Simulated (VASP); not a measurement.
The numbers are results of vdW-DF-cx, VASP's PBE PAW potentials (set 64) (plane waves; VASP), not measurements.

The input files of a VASP run:

**INCAR**
```
! general
SYSTEM  =PtTe2
PREC    =Accurate
ENCUT   =520
LREAL   =F   ! projection in real space or not
LASPH   =T

! electronic loop
EDIFF   =1E-7
NELM    =100   ! most electronic steps
ALGO    =Normal
LMAXMIX =6   ! l cut-off of mixed one-centre charges

! smearing
ISMEAR  =1   ! Methfessel-Paxton
SIGMA   =0.1

! functional
GGA     =CX
LUSE_VDW=T
AGGAC   =0.0

! ions
IBRION  =2
NSW     =30   ! most ionic steps
ISIF    =4   ! ions and shape, fixed volume
EDIFFG  =-0.01

! output
LWAVE   =F
LCHARG  =F
```

File KPOINTS:
```
Automatic mesh
0
Gamma
9 9 6
0 0 0
```

POSCAR:
```
PtTe2
1.0
  1.9864797793  -3.4406835294   0.0000000000
  1.9864797793   3.4406835294   0.0000000000
  0.0000000000   0.0000000000   5.0307287120
Te Pt
2 1
Cart
  1.9864797793   1.1468968036   1.3312798103
  1.9864797793  -1.1468968036   3.6994489017
  1.9864797793  -3.4406835294   0.0000000000
```

POTCAR, in this order: Te Pt (PBE.64 set). Program: vasp_std.

The run wrote:

**OUTCAR**
```
 ion  position               nearest neighbor table
   1  0.333  0.667  0.265-   3 2.65   3 2.65   3 2.65   2 3.30   2 3.30   2 3.30   2 3.51   2 3.51
                             2 3.51
   2  0.667  0.333  0.735-   3 2.65   3 2.65   3 2.65   1 3.30   1 3.30   1 3.30   1 3.51   1 3.51
                             1 3.51
   3  0.000  0.000  0.000-   1 2.65   2 2.65   2 2.65   1 2.65   2 2.65   1 2.65
  LATTYP: Found a hexagonal cell.
 ALAT       =     3.9729592325
 C/A-ratio  =     1.2662422184
 Subroutine PRICEL returns:
 Original cell was already a primitive cell.
 Subroutine GETGRP returns: Found 12 space group operations
The static configuration has the point symmetry D_3d.
The dynamic configuration has the point symmetry D_3d.
 Subroutine INISYM returns: Found 12 space group operations
 Subroutine IBZKPT returns following result:
 Found     62 irreducible k-points:

 Following reciprocal coordinates:
            Coordinates               Weight
  0.000000  0.000000  0.000000      1.000000
  0.111111  0.000000  0.000000      6.000000
  0.222222  0.000000  0.000000      6.000000
  0.333333  0.000000  0.000000      6.000000
  0.444444  0.000000  0.000000      6.000000
  0.111111  0.111111  0.000000      6.000000
  0.222222  0.111111  0.000000     12.000000
  0.333333  0.111111  0.000000     12.000000
  0.444444  0.111111  0.000000      6.000000
  0.222222  0.222222  0.000000      6.000000
  0.333333  0.222222  0.000000     12.000000
  0.333333  0.333333  0.000000      2.000000
  0.000000  0.000000  0.166667      2.000000
  0.111111  0.000000  0.166667      6.000000
  0.000000  0.111111  0.166667      6.000000
  0.222222  0.000000  0.166667      6.000000
  0.000000  0.222222  0.166667      6.000000
  0.333333  0.000000  0.166667      6.000000
  0.000000  0.333333  0.166667      6.000000
  0.444444  0.000000  0.166667      6.000000
...
```

OSZICAR:
```
       N       E                     dE             d eps       ncg     rms          rms(c)
DAV:   1     0.116733081803E+03    0.11673E+03   -0.95761E+03  1868   0.126E+03
DAV:   2    -0.386474606784E+01   -0.12060E+03   -0.11776E+03  2378   0.219E+02
DAV:   3    -0.817311642968E+01   -0.43084E+01   -0.42742E+01  2259   0.446E+01
DAV:   4    -0.822620600490E+01   -0.53090E-01   -0.53061E-01  2435   0.539E+00
DAV:   5    -0.822708399603E+01   -0.87799E-03   -0.87799E-03  2371   0.592E-01    0.150E+01
DAV:   6    -0.794454471304E+01    0.28254E+00   -0.23570E+00  1902   0.144E+01    0.994E+00
DAV:   7    -0.785244024027E+01    0.92104E-01   -0.60759E-01  1902   0.799E+00    0.403E+00
DAV:   8    -0.782517119945E+01    0.27269E-01   -0.66567E-02  2056   0.245E+00    0.944E-01
DAV:   9    -0.782318817027E+01    0.19830E-02   -0.10417E-02  2119   0.940E-01    0.360E-01
DAV:  10    -0.782323761432E+01   -0.49444E-04   -0.12747E-03  2197   0.259E-01    0.888E-02
DAV:  11    -0.782323378329E+01    0.38310E-05   -0.17153E-04  2098   0.105E-01    0.618E-02
DAV:  12    -0.782323610077E+01   -0.23175E-05   -0.77626E-06  2239   0.211E-02    0.399E-02
DAV:  13    -0.782323365796E+01    0.24428E-05   -0.72699E-06  2042   0.239E-02    0.814E-03
DAV:  14    -0.782323349763E+01    0.16033E-06   -0.15683E-06  2294   0.931E-03    0.118E-03
DAV:  15    -0.782323350927E+01   -0.11642E-07   -0.33568E-08  1063   0.143E-03
   1 F= -.78232335E+01 E0= -.78235788E+01  d E =-.782323E+01
       N       E                     dE             d eps       ncg     rms          rms(c)
DAV:   1    -0.784930815721E+01   -0.26075E-01   -0.15080E+00  1909   0.783E+00    0.918E-01
DAV:   2    -0.784918047868E+01    0.12768E-03   -0.43240E-02  2077   0.144E+00    0.395E-01
DAV:   3    -0.784832656671E+01    0.85391E-03   -0.15753E-03  2565   0.302E-01    0.235E-01
DAV:   4    -0.784805198092E+01    0.27459E-03   -0.82283E-04  2126   0.214E-01    0.671E-02
DAV:   5    -0.784805400892E+01   -0.20280E-05   -0.10780E-04  1965   0.746E-02    0.271E-02
DAV:   6    -0.784805378896E+01    0.21996E-06   -0.62795E-06  2322   0.210E-02    0.139E-02
DAV:   7    -0.784805349709E+01    0.29187E-06   -0.50604E-07  2015   0.640E-03    0.528E-03
DAV:   8    -0.784805354686E+01   -0.49772E-07   -0.12527E-07  1084   0.327E-03
   2 F= -.78480535E+01 E0= -.78483555E+01  d E =-.248200E-01
       N       E                     dE             d eps       ncg     rms          rms(c)
DAV:   1    -0.785058931152E+01   -0.25358E-02   -0.26688E-01  1916   0.331E+00    0.381E-01
DAV:   2    -0.785060583797E+01   -0.16526E-04   -0.76909E-03  2049   0.605E-01    0.166E-01
DAV:   3    -0.785045482378E+01    0.15101E-03   -0.26507E-04  2602   0.125E-01    0.992E-02
DAV:   4    -0.785040414322E+01    0.50681E-04   -0.14116E-04  2119   0.892E-02    0.275E-02
DAV:   5    -0.785040413091E+01    0.12310E-07   -0.18451E-05  1951   0.317E-02    0.113E-02
DAV:   6    -0.785040390500E+01    0.22591E-06   -0.12575E-06  2343   0.970E-03    0.555E-03
DAV:   7    -0.785040380737E+01    0.97634E-07   -0.68061E-08  1035   0.238E-03
   3 F= -.78504038E+01 E0= -.78505351E+01  d E =-.271703E-01
       N       E                     dE             d eps       ncg     rms          rms(c)
DAV:   1    -0.785098349546E+01   -0.57959E-03   -0.22109E-02  1888   0.107E+00    0.108E-01
DAV:   2    -0.785071643701E+01    0.26706E-03   -0.77469E-04  2140   0.224E-01    0.658E-02
DAV:   3    -0.785066299464E+01    0.53442E-04   -0.12654E-04  2196   0.100E-01    0.282E-02
DAV:   4    -0.785064721741E+01    0.15777E-04   -0.44079E-05  2196   0.512E-02    0.173E-02
DAV:   5    -0.785064701478E+01    0.20264E-06   -0.44613E-06  1944   0.153E-02    0.407E-03
DAV:   6    -0.785064699547E+01    0.19303E-07   -0.31466E-07  1680   0.506E-03
   4 F= -.78506470E+01 E0= -.78507425E+01  d E =-.243188E-03
       N       E                     dE             d eps       ncg     rms          rms(c)
DAV:   1    -0.785096990608E+01   -0.32289E-03   -0.16772E-02  1888   0.934E-01    0.940E-02
DAV:   2    -0.785076690962E+01    0.20300E-03   -0.59031E-04  2147   0.196E-01    0.581E-02
DAV:   3    -0.785072633272E+01    0.40577E-04   -0.95922E-05  2175   0.871E-02    0.249E-02
DAV:   4    -0.785071424367E+01    0.12089E-04   -0.33872E-05  2203   0.448E-02    0.154E-02
DAV:   5    -0.785071408972E+01    0.15396E-06   -0.34097E-06  1937   0.134E-02    0.353E-03
DAV:   6    -0.785071407206E+01    0.17656E-07   -0.23970E-07  1389   0.447E-03
   5 F= -.78507141E+01 E0= -.78507789E+01  d E =-.310265E-03
```

### OUTCAR
```
------------------------ aborting loop because EDIFF is reached ----------------------------------------
  FORCE on cell =-STRESS in cart. coord.  units (eV):
  Direction    XX          YY          ZZ          XY          YZ          ZX
  --------------------------------------------------------------------------------------
  Total        2.4268724      2.4268716      2.4254674     -0.0000000      0.0000000      0.0000000
  in kB       56.5415546     56.5415379     56.5088219     -0.0000000      0.0000000      0.0000000
  external PRESSURE =      56.5306381 kB  Pullay stress =       0.0000000 kB
  volume of cell :       68.77
      direct lattice vectors                 reciprocal lattice vectors
     2.002078615 -3.467701368 -0.000000000     0.249740443 -0.144187733 -0.000000000
     2.002078615  3.467701368  0.000000000     0.249740443  0.144187733 -0.000000000
     0.000000000  0.000000000  4.952642254    -0.000000000 -0.000000000  0.201912423
  FREE ENERGIE OF THE ION-ELECTRON SYSTEM (eV)
  ---------------------------------------------------
  free  energy   TOTEN  =        -7.8507140721 eV

  energy  without entropy=       -7.8509084417  energy(sigma->0) =       -7.85077886

 reached required accuracy - stopping structural energy minimisation
```
(Selected blocks of OUTCAR.)

CONTCAR:
```
PtTe2
   1.00000000000000
     2.0020786154908876   -3.4677013682710771   -0.0000000000000000
     2.0020786154908876    3.4677013682710771    0.0000000000000000
     0.0000000000000000    0.0000000000000000    4.9526422539086719
  Te              Pt
     2     1
Direct
     0.3333330000000032    0.6666669999999968    0.2721298868665484
     0.6666669999999968    0.3333330000000032    0.7278701131334517
     0.0000000000000000    0.0000000000000000    1.0000000000000000
```

The compound is PtTe2 in the 1T layered structure. This cell is one point of a volume scan, at 0.94 of the reference volume. Symmetry was kept, so distortions that lower it aren't found.
